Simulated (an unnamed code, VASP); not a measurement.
# Cross-check of WS2 between VASP and the unnamed code

Wanted: the spread between two codes on one cell, functional and k mesh. The cell is taken from a series of runs on this material, whose earlier steps may have relaxed, scaled, displaced or heated it; both programs get it as it stands.

Program: the unnamed code. Level of theory: plane waves, with VASP 6.6.1 beside it; PBE. Results are calculated unless marked as measured.

## (1) The structure

The cell holds 3 atoms: 1 W and 2 S. Its edges and angles: a = 3.159 Å, b = 3.159 Å, c = 29.500 Å, α = 90.0°, β = 90.0°, γ = 120.0°. Vacuum lies along c.

Structure file:

```cif
data_structure
_symmetry_space_group_name_H-M 'P 1'
_symmetry_Int_Tables_number 1
_cell_length_a 3.1594
_cell_length_b 3.1594
_cell_length_c 29.5000
_cell_angle_alpha 90.000
_cell_angle_beta 90.000
_cell_angle_gamma 120.000
_cell_volume 255.01
loop_
_atom_site_label
_atom_site_type_symbol
_atom_site_fract_x
_atom_site_fract_y
_atom_site_fract_z
_atom_site_occupancy
W1 W 0.33333 0.66667 0.50000 1
S2 S 0.66667 0.33333 0.55343 1
S3 S 0.66667 0.33333 0.44657 1
```

## (2) the unnamed code: single point, PBE, pair 1

The unnamed code runs on its default PAW (the set named soft_2) files.

A single point takes one fixed geometry, so differences don't come from the geometry; what else differs is listed under the comparison.

input.yaml reads:

```yaml
crystal:
  lattice:
    - [3.1593966215, 0.0, 0.0]
    - [-1.5796983107, 2.7361177348, 0.0]
    - [0.0, 0.0, 29.5]
  atoms:
    - { symbol: W, position: [0.3333333333, 0.6666666667, 0.5] }
    - { symbol: S, position: [0.6666666667, 0.3333333333, 0.5534272555] }
    - { symbol: S, position: [0.6666666667, 0.3333333333, 0.4465727445] }
  periodic: [true, true, false]
kpoints:
  mp_grid: { grid: [9, 9, 1] }
  band_path:
    path:
      - [0, 0, 0]
      - [0.5, 0, 0]
      - [0.3333333333333, 0.3333333333333, 0]
      - [0, 0, 0]
    npoints: 10
hamiltonian:
  xc: pbe
scf:
  occupations: { method: fermi_dirac, width: 0.02 }
  n_extra_bands: 5
output:
  eigenvalues: true
  forces: true
  stress: true
  write_density: true
  write_potential: true
  elf: true
  volumetric_format: npy
```

On the command line:

```sh
$ dft run input.yaml --threads 3 --pin off --max-ram 92160MiB --backend cuda --events-out ev --progress --plain --runs-dir out --devices 1 --max-vram 13GiB
```

Numbers of over 12 decimals in the logs are rounded to 6 here.

Output:

```text
scf.n_extra_bands = 5 over 13 filled bands (N_el = 26.0): the run solves 18 bands
GPUs: using 1 of 1 available (devices: 1).
Engine: dft, x86_64-unknown-linux-gnu
Pseudopotentials: kind: paw
Pseudopotential: W, paw, valence charge 14, recommended cutoff 420 eV (normal), W.paw
Pseudopotential: S, paw, valence charge 6, recommended cutoff 420 eV (normal), S.paw
Functional definition: PBE
  parameter kappa = 0.804
  parameter beta = 0.066725
  exchange = pbe_x(kappa = kappa, mu = beta*pi^2/3)
  correlation = pbe_c(beta = beta)
device memory: the entry about to start is reckoned to put 1.6 GiB on a device that reports 51.4 GiB free (of which the cap on the GPU budget leaves the run 13.0 GiB)
GPU FFT provider: cuFFT
GPU libraries: cuBLAS 13.8.2, cuFFT 12.4.0, cuSOLVER 12.3.4
Crystal: 3 atoms, lattice volume = 255.012 Å³
Basis set: ecut = 420 eV, 4935 PW (Γ), exchange–correlation on 48×48×400 points (8 copies of the dense FFT grid, shifted against one another)
Bands: 18, of which v1, the nominal top of the filled ones, is band 13 counted from 1 (12 counted from 0)
Symmetry: 12 space group operations
Space group: P-6m2 (ITA 187), of the structure as read, at distance tolerance 6.3e-5 Å
k-points: 12 of 81 (time reversal used)
Non-local potential: W, projectors of the file, l = 0: 3, l = 1: 2, l = 2: 2, l = 3: 1
Non-local potential: S, projectors of the file, l = 0: 2, l = 1: 2, l = 2: 2
PAW form: soft (Blöchl's): semilocal exchange-correlation on the pseudo side does not see the compensation charge
PAW one-centre angular grid: W, 590 points (default); XC on 64 Gauss nodes
PAW one-centre angular grid: S, 110 points (default); XC on 64 Gauss nodes
Initial density: superposition of atomic densities (neutral atoms: chi_scale 0, normalization atom), corrected by the library's trained network
Initial wavefunctions: pseudopotential atomic-orbital guess
GPU buffer pool allocated for 115200 grid points (all kernels)
GPU transforms: local potential and band sums: pruned to the plane-wave sphere, on 24×24×200
Functional: x = pbe(κ = 0.804, μ = 0.219515), c = pbe(β = 0.066725)
SCF iter   1: F=—  HF=-12191.421787 eV  |F-HF|=—  |Δ(HF+E_count)|=         —  Δρ=2.70e-3  dr2=2.44e-2  ethr=1.77e-3  ⟨swp⟩=16.7  Hψ=2309  notcnv=0
preconditioner: auto → none  [insulator: Δε(μ)=1.922 eV  Ē_g=9.329 eV  σ=0.020 eV  W_gap=1.00  n_scr=16 (ndim 8)  ℏωp=9.9 eV  f_vac=0.761  D(μ)=0.00/eV (n_scr^D=0)  ε∞_Penn≈2.1]
SCF iter   2: F=—  HF=-12191.437591 eV  |F-HF|=—  |Δ(HF+E_count)|=   1.58e-2  Δρ=3.00e-3  dr2=7.69e-2  ethr=9.39e-5  ⟨swp⟩=5.2  Hψ=739  notcnv=0  defer=12
SCF iter   3: F=—  HF=-12191.426595 eV  |F-HF|=—  |Δ(HF+E_count)|=   1.10e-2  Δρ=9.94e-4  dr2=1.37e-3  ethr=9.39e-5  ⟨swp⟩=4.2  Hψ=468  notcnv=0  defer=12
SCF iter   4: F=—  HF=-12191.428649 eV  |F-HF|=—  |Δ(HF+E_count)|=   2.05e-3  Δρ=2.41e-4  dr2=1.26e-4  ethr=5.28e-6  ⟨swp⟩=3.6  Hψ=513  notcnv=0  defer=12
SCF iter   5: F=—  HF=-12191.428651 eV  |F-HF|=—  |Δ(HF+E_count)|=   1.61e-6  Δρ=6.35e-5  dr2=5.08e-6  ethr=4.84e-7  ⟨swp⟩=3.5  Hψ=456  notcnv=0  defer=12
SCF iter   6: F=—  HF=-12191.428713 eV  |F-HF|=—  |Δ(HF+E_count)|=   6.24e-5  Δρ=1.01e-5  dr2=5.13e-7  ethr=1.95e-8  ⟨swp⟩=3.5  Hψ=523  notcnv=0  defer=12
SCF iter   7: F=-12191.428713 eV  HF=-12191.428713 eV  |F-HF|=4.21e-8  |Δ(HF+E_count)|=   5.50e-8  Δρ=3.01e-6  dr2=2.39e-8  ethr=3.85e-10  ⟨swp⟩=27.3  Hψ=2728  notcnv=0
SCF 1 converged in 7 iterations: F = -12191.428713 eV  dr2 = 2.39e-8
  greatest PAW one-centre occupation: 1.000 electrons in one spin orbital (limit 2), on the W atom at site 0 (counted from 0), in its partial waves of l = 0
device memory: the entry about to start is reckoned to put 1.6 GiB on a device that reports 51.0 GiB free (of which the cap on the GPU budget leaves the run 13.0 GiB)
NSCF: frozen V_eff on 31 k-points, pencils in batches of 32, up to order 80
WARN: The input density's exchange-correlation potential varies sharply where the density is thin. Do not read a vacuum level from v_tot or v_xc, or from such a field of the output density. On a cell that repeats whose density bears no net charge and no dipole along the vacuum's axis use v_es (v_loc + v_h of the components); under efield.dipole_correction with no amplitude use v_es + v_field, which holds any external [...]
SCF converged after 7 iterations
Free energy (F): -12191.428713 eV
Harris-Foulkes:  -12191.428713 eV  (|F-HF|=4.21e-8)
Internal energy: -12191.428713 eV  (E = F + TS)
E sigma→0 (E₀):  -12191.428713 eV
Fermi energy:    -4.726160 eV
--- Per-component energies (eV) ---
  E_band       = -622.079260
  E_kinetic    = 666.301148
  E_local      = -43585.481665  (includes V_loc(G=0)·N_el)
  E_nonlocal   = 57.290134
  E_hartree    = 21394.923410
  E_xc         = -462.120956
  E_vxc        = -414.959444  (∫ρ·V_xc dr)
  E_paw        = -9763.127586  (= ΣΔE_a)
  E_vpaw       = -135.091515  (= ΣTr[D̂ρ^β])
  E_aug_tail   = -0.000062  (compensation charges beyond the density's cutoff)
  E_ewald      = 19500.786864
  E_smearing   = -0.000000  (= −TS)
  E_closure    = 0.000000  (closes the sum)
  Σ components = -12191.428713   (vs F -12191.428713, Δ=0.00e0)
--- Forces (eV/Å), atoms counted from 1 ---
  atom   1  W      0.00000000     0.00000000     0.00000000
  atom   2  S      0.00000000     0.00000000     0.10033195
  atom   3  S      0.00000000     0.00000000    -0.10033195
  max |Σ_I F_I| component: 3.24e-17 eV/Å
--- 2D stress c σ (N/m, compression-positive) ---
        1.816386       0.000000       0.000000
        0.000000       1.816386       0.000000
        0.000000       0.000000       0.000000
  P = ½ c Tr σ = 1.8164 N/m
--- Band table (eV; the first three rows and the last of 12) ---
  k-point 0: bands = [... 9 lower, -7.8799, -7.2530, -7.2530, -5.8192, -2.7467, -2.7467, -2.6149, -2.6149, ... 1 higher]
  k-point 1: bands = [... 9 lower, -8.2986, -7.5647, -7.0594, -5.9189, -3.0755, -2.8812, -2.7886, -2.3829, ... 1 higher]
  k-point 2: bands = [... 9 lower, -8.1892, -7.7852, -7.2767, -6.4201, -3.4332, -3.0678, -2.6323, -1.6895, ... 1 higher]
  k-point 11: bands = [... 9 lower, -9.5817, -8.9742, -8.1155, -5.6862, -3.7661, -2.3938, -1.6155, -0.0476, ... 1 higher]
```

Elapsed: 4.6 s, on 1 × NVIDIA H100 80GB HBM3 (shared by up to 6 runs) with 3 threads of AMD EPYC 7R13 (Zen 3), shared host; peak memory 0.98 GiB.

## (3) VASP: single point, PBE, pair 1

The same cell, functional, mesh and smearing now go to VASP, with its own data sets.

Lines of VASP's logs that name or quote its potential files are left out.

INCAR reads:

```
SYSTEM = WS2
PREC = Accurate
ENCUT = 520
EDIFF = 1E-06
NELM = 120
ISMEAR = -1
SIGMA = 0.02
LREAL = .FALSE.
ALGO = Normal
GGA = PE
NBANDS = 15
LASPH = .TRUE.
LORBIT = 11
LWAVE = .FALSE.
LCHARG = .FALSE.
ISIF = 2
LDIPOL = .TRUE.
IDIPOL = 3
DIPOL = 0.5 0.5 0.5
LVHAR = .TRUE.
GGA_COMPAT = .FALSE.
EFERMI = MIDGAP
NELMDL = -8
KPAR = 2
```

POSCAR reads:

```
WS2
1.0
    3.1593966215      0.0000000000      0.0000000000
   -1.5796983107      2.7361177348      0.0000000000
    0.0000000000      0.0000000000     29.5000000000
W S
1 2
Direct
    0.3333333333      0.6666666667      0.5000000000
    0.6666666666      0.3333333334      0.5534272555
    0.6666666666      0.3333333334      0.4465727445
```

KPOINTS reads:

```
Automatic mesh
0
Gamma
9 9 1
0 0 0
```

The projector-augmented-wave data sets are W and S (PBE family, release 64).

On the command line:

```sh
$ mpirun -np 2 vasp_std
```

Output:

```text
[banner, memory and clock lines left out]
running    2 mpi-ranks, on    1 nodes
 distrk:  each k-point on    1 cores,    2 groups
 distr:  one band on    1 cores,    1 groups

 POSCAR found type information on POSCAR W S
 POSCAR found :  2 types and       3 ions
 LDA part: xc-table for (Slater+PW92), standard interpolation
 POSCAR, INCAR and KPOINTS ok, starting setup
 FFT: planning ... GRIDC
 FFT: planning ... GRID_SOFT
 FFT: planning ... GRID
 WAVECAR not read
 entering main loop
       N       E                     dE             d eps       ncg     rms          rms(c)
DAV:   1     0.140355617529E+03    0.14036E+03   -0.59027E+03   360   0.859E+02
DAV:   2    -0.634038317736E+01   -0.14670E+03   -0.13626E+03   614   0.162E+02
DAV:   3    -0.247768958564E+02   -0.18437E+02   -0.18297E+02   514   0.730E+01
DAV:   4    -0.251558200258E+02   -0.37892E+00   -0.37721E+00   488   0.130E+01
DAV:   5    -0.251649086353E+02   -0.90886E-02   -0.90867E-02   503   0.192E+00
DAV:   6    -0.251651987633E+02   -0.29013E-03   -0.29012E-03   508   0.334E-01
DAV:   7    -0.251652119633E+02   -0.13200E-04   -0.13200E-04   562   0.658E-02
DAV:   8    -0.251652124305E+02   -0.46727E-06   -0.46727E-06   475   0.113E-02    0.279E+01
DAV:   9    -0.239400416864E+02    0.12252E+01   -0.34081E+00   540   0.134E+01    0.121E+01
DAV:  10    -0.238028134845E+02    0.13723E+00   -0.11337E+00   465   0.857E+00    0.604E+00
DAV:  11    -0.237222225847E+02    0.80591E-01   -0.16560E-01   444   0.354E+00    0.977E-01
DAV:  12    -0.237210834120E+02    0.11392E-02   -0.30307E-02   514   0.119E+00    0.544E-01
DAV:  13    -0.237188501194E+02    0.22333E-02   -0.80595E-03   507   0.643E-01    0.197E-01
DAV:  14    -0.237187322083E+02    0.11791E-03   -0.67253E-04   465   0.209E-01    0.514E-02
[...]
DAV:  19    -0.237188548519E+02   -0.61079E-04   -0.38197E-06   444   0.995E-03    0.118E-02
DAV:  20    -0.237188752419E+02   -0.20390E-04   -0.53663E-07   398   0.510E-03    0.198E-03
DAV:  21    -0.237188954539E+02   -0.20212E-04   -0.82706E-07   352   0.287E-03    0.106E-03
DAV:  22    -0.237189049360E+02   -0.94821E-05   -0.53181E-07   393   0.196E-03    0.830E-04
DAV:  23    -0.237189133775E+02   -0.84415E-05   -0.29163E-07   377   0.142E-03    0.392E-04
DAV:  24    -0.237189158034E+02   -0.24259E-05   -0.62033E-08   390   0.632E-04    0.386E-04
DAV:  25    -0.237189178305E+02   -0.20271E-05   -0.47736E-08   355   0.530E-04    0.205E-04
DAV:  26    -0.237189183603E+02   -0.52982E-06   -0.87595E-09   383   0.291E-04
   1 F= -.23718918E+02 E0= -.23718918E+02  d E =-.799869E-22
```

Hardware: 2 MPI ranks of AMD EPYC 9R45 (Zen 5), shared host.

From OUTCAR (step 3):

```text
ion  position               nearest neighbor table
   1  0.333  0.667  0.500-   2 2.41   3 2.41   2 2.41   3 2.41   2 2.41   3 2.41
   2  0.667  0.333  0.553-   1 2.41   1 2.41   1 2.41
   3  0.667  0.333  0.447-   1 2.41   1 2.41   1 2.41

  LATTYP: Found a hexagonal cell.
 ALAT       =     3.1593966215
 C/A-ratio  =     9.3372259118

 Subroutine GETGRP returns: Found 12 space group operations
 (whereof 12 operations were pure point group operations)

The static configuration has the point symmetry D_3h.

 Found     12 irreducible k-points:

   k-points           NKPTS =     12   k-points in BZ     NKDIM =     12   number of bands    NBANDS=     15

   dimension x,y,z NGX =    24 NGY =   24 NGZ =  224
   dimension x,y,z NGXF=    48 NGYF=   48 NGZF=  448

   ENCUT  =  520.0 eV  38.22 Ry    6.18 a.u.   5.87  5.87 54.85*2*pi/ulx,y,z

   NELECT =      18.0000    total number of electrons

 k-points in reciprocal lattice and weights: Automatic mesh
   0.00000000  0.00000000  0.00000000       0.012
   0.11111111  0.00000000  0.00000000       0.074
   0.22222222  0.00000000  0.00000000       0.074
   0.33333333  0.00000000  0.00000000       0.074
   0.44444444  0.00000000  0.00000000       0.074
   0.11111111  0.11111111  0.00000000       0.074
   0.22222222  0.11111111  0.00000000       0.148
   0.33333333  0.11111111  0.00000000       0.148
   0.44444444  0.11111111  0.00000000       0.074
   0.22222222  0.22222222  0.00000000       0.074
   0.33333333  0.22222222  0.00000000       0.148
   0.33333333  0.33333333  0.00000000       0.025

 dipolmoment           0.000000      0.000000     -0.000000 electrons x Angstroem

 average (electrostatic) potential at core
       1 -48.9887       2 -94.7501       3 -94.7501

 E-fermi :  -2.3234

 k-point     1 :       0.0000    0.0000    0.0000
  band No.  band energies     occupation
    ...
      5      -6.0884      2.00000
      6      -5.4699      2.00000
      7      -4.8388      2.00000
      8      -4.8388      2.00000
      9      -3.4321      2.00000
     10      -0.3393      0.00000
     11      -0.3393      0.00000
     12      -0.2119      0.00000
     13      -0.2119      0.00000
     14       1.7541      0.00000
    ...

 k-point     2 :       0.1111    0.0000    0.0000
  band No.  band energies     occupation
    ...
      5      -6.0364      2.00000
      6      -5.8866      2.00000
      7      -5.1503      2.00000
      8      -4.6517      2.00000
      9      -3.5315      2.00000
     10      -0.6719      0.00000
     11      -0.4762      0.00000
     12      -0.3863      0.00000
     13       0.0200      0.00000
     14       2.1563      0.00000
    ...

 k-point     3 :       0.2222    0.0000    0.0000
  band No.  band energies     occupation
    ...
      5      -6.9394      2.00000
      6      -5.7747      2.00000
      7      -5.3725      2.00000
      8      -4.8768      2.00000
      9      -4.0274      2.00000
     10      -1.0327      0.00000
     11      -0.6704      0.00000
     12      -0.2280      0.00000
     13       0.7034      0.00000
     14       2.8575      0.00000
    ...

  Total        0.7323118      0.7323118      0.1044419      0.0000000     -0.0000000      0.0000000
  in kB        4.6009302      4.6009302      0.6561823      0.0000000     -0.0000000      0.0000000
  external PRESSURE =       3.2860142 kB  Pullay stress =       0.0000000 kB

  energy-cutoff  :      520.00
  volume of cell :      255.01
      direct lattice vectors                 reciprocal lattice vectors
     3.159396622  0.000000000  0.000000000     0.316516133  0.182740674  0.000000000
    -1.579698311  2.736117735  0.000000000     0.000000000  0.365481349  0.000000000
     0.000000000  0.000000000 29.500000000     0.000000000  0.000000000  0.033898305

 POSITION                                       TOTAL-FORCE (eV/Angst)
 -----------------------------------------------------------------------------------
     -0.00000      1.82408     14.75000         0.000000      0.000000      0.000000
      1.57970      0.91204     16.32610        -0.000000     -0.000000      0.041719
      1.57970      0.91204     13.17390        -0.000000     -0.000000     -0.041719
 -----------------------------------------------------------------------------------
    total drift:                                0.000000     -0.000000     -0.000000

  FREE ENERGIE OF THE ION-ELECTRON SYSTEM (eV)
  ---------------------------------------------------
  free  energy   TOTEN  =       -23.7189183603 eV

  energy  without entropy=      -23.7189183603  energy(sigma->0) =      -23.71891836

 vacuum level on the upper side and lower side of the slab         2.383         2.383

 total charge
# of ion       s       p       d       tot
------------------------------------------
    1        0.565   0.715   4.248   5.528
    2        1.359   2.362   0.000   3.721
    3        1.359   2.362   0.000   3.721
--------------------------------------------------
tot          3.283   5.438   4.248  12.969

[... 3 further parts left out ...]
```

This run has no spin polarisation, so a moment on W, if there is one, isn't seen. The gap is read on the k-mesh alone, so it is an upper bound where the band edges lie off the mesh.

## (4) Side by side

Known differences besides the potentials themselves: the unnamed code cuts the interaction across the vacuum, VASP repeats the sheet with a dipole correction (LDIPOL); the data sets hold 26 valence electrons in the unnamed code (on its default PAW (the set named soft_2) files) and 18 in VASP; the cutoff is 420 eV in the unnamed code and 520 eV in VASP. Total energies have different zeros and are not compared.

Both answers:

```
              quantity  unnamed  VASP  difference
gap on the k mesh (eV)   1.920  1.913      +0.007
```

The largest component of a force difference here is 59 meV/Å. A gap on the mesh is an upper bound, since the band edges may lie between its points; neither run holds spin-orbit coupling, which can move the band edges of a compound of W. Where the cell holds vacuum, a pressure given here is an average over it and none of the material.

## (5) What the set-up changes

Further runs change the set-up of one program: the unnamed code's method, potentials or start, or VASP's data sets, cutoff or form of LDA. The table gives the unnamed code less VASP for each quantity, since a change that brings one quantity closer may part another.

```
                                                      run  r.m.s. force difference (meV/Å)  gap on the k mesh (eV)
                                                 as above                               28                  0.0070
VASP with the data sets W_sv and S and a cutoff of 400 eV                              2.1                 -0.0033
```

[end of part 1 of 2]

[Lines on the potential files, build, host, timing and source positions are cut from VASP's logs without a mark.]

[Logs are printed without paths, hosts, clocks, repeated set-up lines and the standing remarks that a program may print on its own settings, such as how far it seeks lower states.]

[Hosts, paths, dates, database ids (printed as entryN), source tags and the programs' standing remarks are cut or masked in the printed files.]

[VASP runs that did not converge can be left out without a line of their own.]
